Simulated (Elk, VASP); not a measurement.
An input for Elk (PBEsol, all-electron FP-LAPW, Elk's shipped species files, default APW+lo basis):

```
tasks
  0

xctype
  22

rmtscf
  0.93

swidth
  0.00499791

maxscl
  100

avec
    0.0000000000    6.7530648077    6.7530648077
    6.7530648077    0.0000000000    6.7530648077
    6.7530648077    6.7530648077    0.0000000000

atoms
  2
  'Y.in'
  2
  0.5000000000  0.5000000000  0.5000000000    0.0 0.0 0.0
  0.7500000000  0.7500000000  0.7500000000    0.0 0.0 0.0
  'Ni.in'
  4
  0.1250000000  0.1250000000  0.6250000000    0.0 0.0 0.0
  0.1250000000  0.6250000000  0.1250000000    0.0 0.0 0.0
  0.1250000000  0.1250000000  0.1250000000    0.0 0.0 0.0
  0.6250000000  0.1250000000  0.1250000000    0.0 0.0 0.0

ngridk
  7 7 7
```

### Question
Translate it to VASP.

### Answer
One set of files that does it:

File KPOINTS:
```
Automatic
0
G
7 7 7
0 0 0
```

**POSCAR**
```
YNi2
7.1471360
  0.0000000000   0.5000000000   0.5000000000
  0.5000000000   0.0000000000   0.5000000000
  0.5000000000   0.5000000000   0.0000000000
Y Ni
2 4
Cart
  0.5000000000   0.5000000000   0.5000000000
  0.7500000000   0.7500000000   0.7500000000
  0.3750000000   0.3750000000   0.1250000000
  0.3750000000   0.1250000000   0.3750000000
  0.1250000000   0.1250000000   0.1250000000
  0.1250000000   0.3750000000   0.3750000000
```

**INCAR**
```
SYSTEM = YNi2
PREC = Accurate
ENCUT = 300
EDIFF = 1E-6
NELM = 100
ALGO = Normal
LREAL = .FALSE.
LASPH = .TRUE.
ISMEAR = -1
SIGMA = 0.136
GGA = PS
LMAXMIX = 4
LWAVE = .FALSE.
LCHARG = .FALSE.
ISIF = 2
```

POTCAR, in this order: Y_sv Ni (PBE.64 set). Program: vasp_std.

Both inputs were run and reached self-consistency, which says nothing on mesh or cut-off. Potentials, basis and cut-offs are each code's own, so they don't translate, and total energies aren't comparable.

VASP also gives the stress here, which the Elk input doesn't ask for.

The structure comes from a computed database's YNi2 entry (Fd-3m); how it stands against other phases isn't given here. The cell was not relaxed at this level, and it may have been scaled.
